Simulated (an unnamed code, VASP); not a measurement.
# CdSe in two plane-wave programs, part 2 of 3

Wanted: the spread between two codes on one cell, functional and k mesh. The cell is taken from a series of runs on this material, whose earlier steps may have relaxed, scaled, displaced or heated it; both programs get it as it stands.

VASP 6.6.1 and the unnamed code.

So far: Starting point; VASP: zone-centre phonons, PBEsol, pair 1.

**3. The unnamed code: zone-centre phonons, PBEsol, pair 1**

Level of this step: the unnamed code beside VASP: Kohn-Sham DFT, plane waves, PBEsol (unnamed code).

The unnamed code runs on its PAW soft_1 files.

The same cell, functional and mesh now go to the unnamed code, which takes its cutoff from its data sets.

File input.yaml:

```yaml
crystal:
  lattice:
    - [4.2306131057, 0.0, 0.0]
    - [-2.1153065528, 3.6638184231, 0.0]
    - [0.0, 0.0, 24.4]
  atoms:
    - { symbol: Cd, position: [0.3333333333, 0.6666666667, 0.4207194765] }
    - { symbol: Se, position: [0.6666666667, 0.3333333333, 0.3989526547] }
  periodic: [true, true, false]
kpoints:
  mp_grid: { grid: [9, 9, 1] }
hamiltonian:
  xc: pbesol
  pseudopotentials: { kind: paw, paw: { folder: soft_1 }, xc_functional: pbe }
scf:
  occupations: { method: fixed }
output:
  eigenvalues: true
phonons:
  method: dfpt
```

On the command line:

```bash
> dft run input.yaml --threads 4 --pin off --max-ram 16384MiB --backend cpu --events-out ev --progress --plain --runs-dir out
```

Numbers of over 12 decimals in the logs are rounded to 6 here.

Log:

```text
Engine: dft, aarch64-unknown-linux-gnu
Pseudopotentials: kind: paw
Pseudopotential: Cd, paw, valence charge 20, recommended cutoff 420 eV (normal), soft_1/Cd.paw
Pseudopotential: Se, paw, valence charge 16, recommended cutoff 420 eV (normal), soft_1/Se.paw
Functional definition: PBEsol
  exchange = pbesol_x
  correlation = pbesol_c
Crystal: 2 atoms, lattice volume = 378.205 Å³
Basis set: ecut = 420 eV, 7335 PW (Γ), exchange–correlation on 60×60×360 points (8 copies of the dense FFT grid, shifted against one another)
Bands: 22, of which v1, the nominal top of the filled ones, is band 18 counted from 1 (17 counted from 0)
Symmetry: 6 space group operations
k-points: 25 of 81 (irreducible under 2 space group operations, time reversal used)
Non-local potential: Cd, projectors of the file, l = 0: 3, l = 1: 2, l = 2: 2, l = 3: 1
Non-local potential: Se, projectors of the file, l = 0: 2, l = 1: 2, l = 2: 3, l = 3: 1
PAW form: soft (Blöchl's): semilocal exchange-correlation on the pseudo side does not see the compensation charge
PAW frozen core: Cd, regenerated for the run's functional, and the local potential with it (the file was generated under x = pbe(κ = 0.804, μ = 0.219515), c = pbe(β = 0.066725))
PAW frozen core: Se, regenerated for the run's functional, and the local potential with it (the file was generated under x = pbe(κ = 0.804, μ = 0.219515), c = pbe(β = 0.066725))
PAW one-centre angular grid: Cd, 590 points (default); XC on 64 Gauss nodes
PAW one-centre angular grid: Se, 590 points (default); XC on 64 Gauss nodes
Initial density: superposition of atomic densities (neutral atoms: chi_scale 0, normalization atom)
Initial wavefunctions: pseudopotential atomic-orbital guess
Functional: x = pbesol(κ = 0.804, μ = 0.123457), c = pbesol(β = 0.046)
SCF iter   1: F=—  HF=-13609.374887 eV  |F-HF|=—  |Δ(HF+E_count)|=         —  Δρ=1.41e-2  dr2=1.96e0  ethr=3.10e-3  ⟨swp⟩=6.8  Hψ=2552  notcnv=0  defer=47
preconditioner: auto → Resta (q_TF=auto, 1.844 Å⁻¹)  ε∞=1.5  [insulator: Δε(μ)=1.956 eV  Ē_g=11.129 eV  n_scr=44 (ndim 8)  ℏωp=8.1 eV  f_vac=0.811  ε∞_Penn≈1.5  vacuum switching on, ρ_ref=9.0e-3 e/Å³]
SCF iter   2: F=—  HF=-13608.883341 eV  |F-HF|=—  |Δ(HF+E_count)|=   4.92e-1  Δρ=6.59e-3  dr2=3.70e-1  ethr=3.10e-3  ⟨swp⟩=4.1  Hψ=1251  notcnv=0  defer=50
SCF iter   3: F=—  HF=-13608.803035 eV  |F-HF|=—  |Δ(HF+E_count)|=   8.03e-2  Δρ=2.95e-3  dr2=4.66e-2  ethr=1.03e-3  ⟨swp⟩=4.2  Hψ=1270  notcnv=0  defer=49
SCF iter   4: F=—  HF=-13608.796300 eV  |F-HF|=—  |Δ(HF+E_count)|=   6.74e-3  Δρ=1.13e-3  dr2=6.11e-3  ethr=1.29e-4  ⟨swp⟩=3.4  Hψ=1032  notcnv=0  defer=50
SCF iter   5: F=—  HF=-13608.795135 eV  |F-HF|=—  |Δ(HF+E_count)|=   1.16e-3  Δρ=3.43e-4  dr2=3.12e-4  ethr=1.70e-5  ⟨swp⟩=3.6  Hψ=1105  notcnv=0  defer=50
SCF iter   6: F=—  HF=-13608.795257 eV  |F-HF|=—  |Δ(HF+E_count)|=   1.22e-4  Δρ=7.75e-5  dr2=1.66e-5  ethr=8.67e-7  ⟨swp⟩=2.2  Hψ=978  notcnv=0  defer=50
SCF iter   7: F=—  HF=-13608.795257 eV  |F-HF|=—  |Δ(HF+E_count)|=   9.90e-8  Δρ=3.38e-5  dr2=3.51e-6  ethr=4.61e-8  ⟨swp⟩=3.1  Hψ=1137  notcnv=0  defer=50
SCF iter   8: F=—  HF=-13608.795157 eV  |F-HF|=—  |Δ(HF+E_count)|=   1.00e-4  Δρ=8.20e-6  dr2=1.69e-7  ethr=9.75e-9  ⟨swp⟩=2.7  Hψ=993  notcnv=0  defer=50
SCF iter   9: F=—  HF=-13608.795156 eV  |F-HF|=—  |Δ(HF+E_count)|=   2.50e-7  Δρ=1.95e-6  dr2=8.52e-9  ethr=4.69e-10  ⟨swp⟩=3.0  Hψ=1112  notcnv=0  defer=50
SCF iter  10: F=—  HF=-13608.795156 eV  |F-HF|=—  |Δ(HF+E_count)|=   1.05e-8  Δρ=3.67e-7  dr2=4.08e-10  ethr=2.37e-11  ⟨swp⟩=3.1  Hψ=1131  notcnv=0  defer=50
SCF iter  11: F=-13608.795156 eV  HF=-13608.795156 eV  |F-HF|=9.09e-12  |Δ(HF+E_count)|=  2.64e-10  Δρ=6.83e-8  dr2=1.75e-11  ethr=1.00e-12  ⟨swp⟩=21.3  Hψ=5090  notcnv=0
SCF 1 converged in 11 iterations: F = -13608.795156 eV  dr2 = 1.75e-11
  greatest PAW one-centre occupation: 1.000 electrons in one spin orbital (limit 2), on the Cd atom at site 0 (counted from 0), in its partial waves of l = 0
DFPT response loops at Γ: preconditioner auto → none (the input reference at scf.mixing.eps_inf says where Resta's filter doesn't serve); β = 0.50; Broyden in place of MSR1
SCF converged after 11 iterations
Free energy (F): -13608.795156 eV
Harris-Foulkes:  -13608.795156 eV  (|F-HF|=9.09e-12)
Internal energy: -13608.795156 eV  (E = F + TS)
E sigma→0 (E₀):  -13608.795156 eV
Fermi energy:    -5.358946 eV
--- Per-component energies (eV) ---
  E_band       = -1349.074205
  E_kinetic    = 552.201161
  E_local      = -47503.761322  (includes V_loc(G=0)·N_el)
  E_nonlocal   = -230.107269
  E_hartree    = 23431.767146
  E_xc         = -239.886104
  E_vxc        = -285.693364  (∫ρ·V_xc dr)
  E_paw        = -6115.585933  (= ΣΔE_a)
  E_vpaw       = -745.247818  (= ΣTr[D̂ρ^β])
  E_aug_tail   = -0.000047  (compensation charges beyond the density's cutoff)
  E_ewald      = 16495.226799
  E_core_change = 1.350413  (= ΣΔE_core)
  E_smearing   = -0.000000  (= −TS)
  E_closure    = -0.000000  (closes the sum)
  Σ components = -13608.795156   (vs F -13608.795156, Δ=0.00e0)
--- Band table (eV; the first three rows and the last of 25) ---
  k-point 0: bands = [... 14 lower, -12.8455, -7.2316, -5.3589, -5.3589, -3.8550, -1.2468 (-1.2480°), -0.0921, 0.2662]
  k-point 1: bands = [... 14 lower, -12.8220, -7.1933, -6.1252, -5.5512, -3.1955, -1.0858 (-1.0870°), 0.0217, 0.3474]
  k-point 2: bands = [... 14 lower, -12.7661, -7.6750, -6.6356, -5.9897, -2.5041, -0.8762 (-0.8764°), 0.1777, 0.5848]
  k-point 24: bands = [... 14 lower, -12.6042, -8.8880, -7.2317, -6.1624, -1.9663, 0.0736 (0.0736°), 0.4758, 1.2365]
  ° read free of the cell's end (the report's vacuum.weakly_bound_levels)
--- Phonons (Γ-DFPT): 4 representative perturbations + reference, on 25 of 81 k-points (Σ response iterations 18) ---
  k mesh reduced under 2 symmetry operations, with k and −k counted as one. Each operation leaves every solved perturbation unchanged. A smaller set is not used because it would not reduce the number of displacements times k-points to solve
  ASR residual: 5.359e-5 → 0.000e0 eV/Å²; symmetrization residual: 1.507e-5 eV/Å²
  ASR residual per site (eV/Å²): 5.36e-5 3.24e-5
  Γ frequencies (cm⁻¹): 0.00 0.00 0.00 90.35 227.71 227.71
  non-analytic LO–TO correction: not included (Born effective charges unavailable; polar crystals: no LO–TO splitting at Γ)
```

Run time: 35 s. Hardware: 4 threads of Arm Neoverse V1, shared host; peak memory 1.2 GiB.

**4. Comparison**

Known differences besides the potentials themselves: fixed occupations in the unnamed code, narrow Gaussian smearing in VASP; the unnamed code cuts the interaction across the vacuum, VASP repeats the sheet without a dipole correction; the data sets hold 36 valence electrons in the unnamed code (on its PAW soft_1 files) and 18 in VASP; the cutoff is 420 eV in the unnamed code and 500 eV in VASP; the unnamed code makes its cores anew for this functional, VASP keeps those of its PBE data sets. Total energies have different zeros and are not compared.

The two programs side by side:

| quantity | unnamed code | VASP | difference |
| --- | --- | --- | --- |
| optical mode 1 (cm⁻¹) | 90.3 | 89.8 | +0.56 % |
| optical mode 2 to 3 (cm⁻¹) | 227.7 | 231.7 | -1.70 % |

Modes are paired by rising frequency, not by their patterns, so a pair may set unlike modes beside each other; they are those without the splitting of longitudinal modes. Where the cell holds vacuum, a pressure given here is an average over it and none of the material.

**5. The unnamed code: zone-centre phonons, PBEsol, pair 2**

Second derivatives magnify differences that forces hide, and they need a tight electronic threshold.

The cell is taken from a series of runs on this material, whose earlier steps may have relaxed, scaled, displaced or heated it; both programs get it as it stands.

input.yaml, the sections that differ from step 3:

```yaml
crystal:
  lattice:
    - [4.2742276738, 0.0, 0.0]
    - [-2.1371138369, 3.701589747, 0.0]
    - [0.0, 0.0, 24.4]
  atoms:
    - { symbol: Cd, position: [0.3333333333, 0.6666666667, 0.4192299024] }
    - { symbol: Se, position: [0.6666666667, 0.3333333333, 0.4004422288] }
  periodic: [true, true, false]
# kpoints, hamiltonian, scf, output, phonons: as in step 3
```

Log:

```text
[...]
Crystal: 2 atoms, lattice volume = 386.043 Å³
Basis set: ecut = 420 eV, 7527 PW (Γ), exchange–correlation on 60×60×360 points (8 copies of the dense FFT grid, shifted against one another)
Bands: 22, of which v1, the nominal top of the filled ones, is band 18 counted from 1 (17 counted from 0)
Symmetry: 6 space group operations
k-points: 25 of 81 (irreducible under 2 space group operations, time reversal used)
[...]
k-point 2: bands = [... 14 lower, -12.8067, -7.7208, -6.6332, -6.1042, -2.5828, -0.8884 (-0.8885°), 0.1911, 0.5159]
  k-point 24: bands = [... 14 lower, -12.6663, -8.9270, -7.3082, -6.1478, -1.8975, -0.1826 (-0.1826°), 0.4490, 1.2333]
  ° read free of the cell's end (the report's vacuum.weakly_bound_levels)
[...]
ASR residual: 1.238e-4 → 0.000e0 eV/Å²; symmetrization residual: 8.308e-5 eV/Å²
  ASR residual per site (eV/Å²): 1.24e-4 6.06e-5
  Γ frequencies (cm⁻¹): 0.00 0.00 0.00 79.10 223.64 223.64
[...]
[key lines of the parts left out:]
SCF converged after 11 iterations
Free energy (F): -13608.820986 eV
Fermi energy:    -5.480889 eV
```

It took 37 s on 4 threads of Arm Neoverse V1, shared host; peak memory 1.2 GiB.

**6. VASP: zone-centre phonons, PBEsol, pair 2**

The same cell, functional and mesh now go to VASP, with its own data sets.

File INCAR:

```
SYSTEM = CdSe
PREC = Accurate
ENCUT = 500
EDIFF = 1E-08
NELM = 120
ISMEAR = 0
SIGMA = 0.01
LREAL = .FALSE.
ALGO = Normal
GGA = PS
NBANDS = 15
LORBIT = 11
LWAVE = .FALSE.
LCHARG = .FALSE.
ISIF = 2
IBRION = 8
LASPH = .TRUE.
GGA_COMPAT = .FALSE.
EFERMI = MIDGAP
NELMDL = -8
KPAR = 2
```

File POSCAR:

```
CdSe
1.0
    4.2742276738      0.0000000000      0.0000000000
   -2.1371138369      3.7015897470      0.0000000000
    0.0000000000      0.0000000000     24.4000000000
Cd Se
1 1
Direct
    0.3333333333      0.6666666667      0.4192299024
    0.6666666666      0.3333333334      0.4004422288
```

File KPOINTS:

```
Automatic mesh
0
Gamma
9 9 1
0 0 0
```

The projector-augmented-wave data sets are Cd and Se (PBE family, release 64).

On the command line:

```bash
> mpirun -np 2 vasp_std
```

Log:

```text
[banner, memory and clock lines left out]
running    2 mpi-ranks, on    1 nodes
[...]
[... a notice as in an earlier step ...]

 LDA part: xc-table for (Slater+PW92), standard interpolation
 POSCAR, INCAR and KPOINTS ok, starting setup
[...]
entering main loop
       N       E                     dE             d eps       ncg     rms          rms(c)
DAV:   1     0.141216247189E+03    0.14122E+03   -0.51742E+03   360   0.775E+02
DAV:   2     0.806322227102E+01   -0.13315E+03   -0.12290E+03   458   0.182E+02
DAV:   3    -0.582632103961E+01   -0.13890E+02   -0.13798E+02   395   0.752E+01
DAV:   4    -0.607606125932E+01   -0.24974E+00   -0.24922E+00   479   0.102E+01
[...]
DAV:  27    -0.551104512845E+01   -0.54688E-07    0.89809E-10   320   0.571E-05    0.139E-05
DAV:  28    -0.551104514507E+01   -0.16621E-07    0.11339E-09   327   0.336E-05    0.131E-05
DAV:  29    -0.551104514891E+01   -0.38322E-08    0.13142E-09   313   0.162E-05
   1 F= -.55110451E+01 E0= -.55110451E+01  d E =0.000000E+00
[...]
RMM:  11    -0.836083351329E-01   -0.10665E-06   -0.44595E-09  2135   0.286E-05    0.520E-06
RMM:  12    -0.836083158003E-01    0.19333E-07    0.83941E-09  2217   0.711E-06    0.130E-06
RMM:  13    -0.836083134747E-01    0.23257E-08   -0.40932E-09  2034   0.377E-06    0.346E-07
 first order change of Fermi-energy   0.65581E+00
 force on displaced ion       2 direction 1 :  -8.818   0.000   0.000
 Linear response progress:
  Degree of freedom:   4/  4
       N       E                     dE             d eps       ncg     rms          rms(c)
RMM:   1    -0.108830402751E+00   -0.10883E+00    0.72131E-02   834   0.125E+00
RMM:   2    -0.107470057285E+00    0.13603E-02   -0.17447E-03   583   0.257E-01    0.762E-02
RMM:   3    -0.107504531570E+00   -0.34474E-04   -0.10485E-04   664   0.622E-02    0.484E-02
RMM:   4    -0.107588039783E+00   -0.83508E-04   -0.67902E-05   679   0.399E-02    0.142E-02
[...]
RMM:  15    -0.107552242825E+00   -0.76912E-07    0.88175E-09   733   0.546E-05    0.675E-06
RMM:  16    -0.107552232268E+00    0.10558E-07    0.12824E-08   707   0.159E-05    0.312E-06
RMM:  17    -0.107552237514E+00   -0.52469E-08    0.24996E-08   679   0.165E-05    0.212E-06
 first order change of Fermi-energy  -0.74015E+00
 force on displaced ion       2 direction 3 :  -0.000   0.000  -1.021
 Linear response finished
```

Hardware: 2 MPI ranks of AMD EPYC 7R43 (Zen 3), shared host.

From OUTCAR (step 6):

```text
  Total        1.2045797      1.2045797      0.0103724     -0.0000000     -0.0000000      0.0000000
  in kB        4.9993133      4.9993133      0.0430483     -0.0000000     -0.0000000      0.0000000
  external PRESSURE =       3.3472249 kB  Pullay stress =       0.0000000 kB

 POSITION                                       TOTAL-FORCE (eV/Angst)
 -----------------------------------------------------------------------------------
     -0.00000      2.46773     10.22921        -0.000000     -0.000000      0.034046
      2.13711      1.23386      9.77079         0.000000      0.000000     -0.034046
 -----------------------------------------------------------------------------------
    total drift:                                0.000000     -0.000000     -0.000657

[... 1 part as in an earlier step ...]

[... 1 further part left out ...]
```

**7. Comparison**

What differs besides the data sets and the points named for the pairs above, as far as they apply: the data sets hold 36 valence electrons in the unnamed code (on its PAW soft_1 files) and 18 in VASP. Total energies have different zeros and are not compared.

The two programs side by side:

| quantity | unnamed code | VASP | difference |
| --- | --- | --- | --- |
| optical mode 1 (cm⁻¹) | 79.1 | 76.5 | +3.41 % |
| optical mode 2 to 3 (cm⁻¹) | 223.6 | 227.3 | -1.61 % |

Modes are paired by rising frequency, not by their patterns, so a pair may set unlike modes beside each other; they are those without the splitting of longitudinal modes. Where the cell holds vacuum, a pressure given here is an average over it and none of the material.

(Part 2 of 3 ends here.)

[Lines on the potential files, build, host, timing and source positions are cut from VASP's logs without a mark.]

[Logs are printed without paths, hosts, clocks, repeated set-up lines and the standing remarks that a program may print on its own settings, such as how far it seeks lower states.]

[Hosts, paths, dates, database ids (printed as entryN), source tags and the programs' standing remarks are cut or masked in the printed files.]

[VASP runs that did not converge can be left out without a line of their own.]
